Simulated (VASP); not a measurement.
Output of a VASP run:

OSZICAR:
```
       N       E                     dE             d eps       ncg     rms          rms(c)
DAV:   1     0.927960609028E+02    0.92796E+02   -0.10582E+04  4773   0.267E+03
DAV:   2    -0.608915764208E+01   -0.98885E+02   -0.92770E+02  4987   0.376E+02
DAV:   3    -0.139567065150E+02   -0.78675E+01   -0.78100E+01  5051   0.949E+01
DAV:   4    -0.141007634888E+02   -0.14406E+00   -0.14389E+00  5316   0.137E+01
DAV:   5    -0.141030425819E+02   -0.22791E-02   -0.22790E-02  5004   0.151E+00    0.762E+00
DAV:   6    -0.121394898871E+02    0.19636E+01   -0.60464E+00  6869   0.485E+01    0.266E+00
DAV:   7    -0.121496076219E+02   -0.10118E-01   -0.35527E-01  4461   0.838E+00    0.175E+00
DAV:   8    -0.121463435598E+02    0.32641E-02   -0.77239E-02  5143   0.455E+00    0.830E-01
DAV:   9    -0.121406870299E+02    0.56565E-02   -0.22743E-02  6703   0.376E+00    0.204E-01
DAV:  10    -0.121410504972E+02   -0.36347E-03   -0.17301E-03  4902   0.666E-01    0.808E-02
DAV:  11    -0.121409832816E+02    0.67216E-04   -0.29042E-04  6554   0.332E-01    0.113E-02
DAV:  12    -0.121409889204E+02   -0.56388E-05   -0.28425E-05  4981   0.738E-02    0.780E-03
DAV:  13    -0.121409887293E+02    0.19113E-06   -0.15966E-06  5204   0.125E-02    0.230E-03
DAV:  14    -0.121409886713E+02    0.58001E-07   -0.14255E-07  3661   0.379E-03
   1 F= -.12140989E+02 E0= -.12140989E+02  d E =-.101964E-10
```

### OUTCAR
```
------------------------ aborting loop because EDIFF is reached ----------------------------------------
  FORCE on cell =-STRESS in cart. coord.  units (eV):
  Direction    XX          YY          ZZ          XY          YZ          ZX
  --------------------------------------------------------------------------------------
  Total        0.0101931     -0.0316287      0.0101931      0.0000000      0.0000000      0.3494924
  in kB        0.6934310     -2.1516730      0.6934310      0.0000000      0.0000000     23.7756934
  external PRESSURE =      -0.2549370 kB  Pullay stress =       0.0000000 kB
  volume of cell :       23.55
      direct lattice vectors                 reciprocal lattice vectors
     0.000000000  2.275071372  2.275071372    -0.219773325  0.219773325  0.219773325
     2.275071372  0.000000000  2.275071372     0.219773325 -0.219773325  0.219773325
     2.275071372  2.275071372  0.000000000     0.219773325  0.219773325 -0.219773325
 POSITION                                       TOTAL-FORCE (eV/Angst)
 -----------------------------------------------------------------------------------
      0.00000      0.00000      0.00000         0.000000     -0.561004      0.000000
      1.13754      1.08754      1.13754         0.000000      0.561004      0.000000
 -----------------------------------------------------------------------------------
    total drift:                                0.000002      0.000031      0.000002
  FREE ENERGIE OF THE ION-ELECTRON SYSTEM (eV)
  ---------------------------------------------------
  free  energy   TOTEN  =       -12.1409886713 eV

  energy  without entropy=      -12.1409886713  energy(sigma->0) =      -12.14098867
```
(Selected blocks of OUTCAR.)

File POSCAR:
```
GaN
1
    0.0000000000     2.2750713720     2.2750713720
    2.2750713720     0.0000000000     2.2750713720
    2.2750713720     2.2750713720     0.0000000000
Ga N
1 1
Direct
  0.0000000000   0.0000000000   0.0000000000
  0.2390113338   0.2609886662   0.2390113338
```

Problem. Write an INCAR and KPOINTS that could have produced this output.

Solution. One answer among several that fit: the input of the run itself, PBE GGA, plane waves, VASP's PBE PAW potentials (set 64).

**INCAR**
```
ALGO = Normal
EDIFF = 1E-7
ENCUT = 600
GGA = PE
ISIF = 2
ISMEAR = 0
LASPH = .True.
LCHARG = .False.
LMAXMIX = 4
LREAL = .False.
LWAVE = .False.
NELM = 100
PREC = Accurate
SIGMA = 0.05
SYSTEM = GaN
```

KPOINTS:
```
kpoints
0
G
  10 10 10
```

POTCAR, in this order: Ga_d N (PBE.64 set). Program: vasp_std.

The compound is GaN in the zinc blende structure, a metastable form; wurtzite is the usual one. This cell was strained or had an atom moved on purpose.
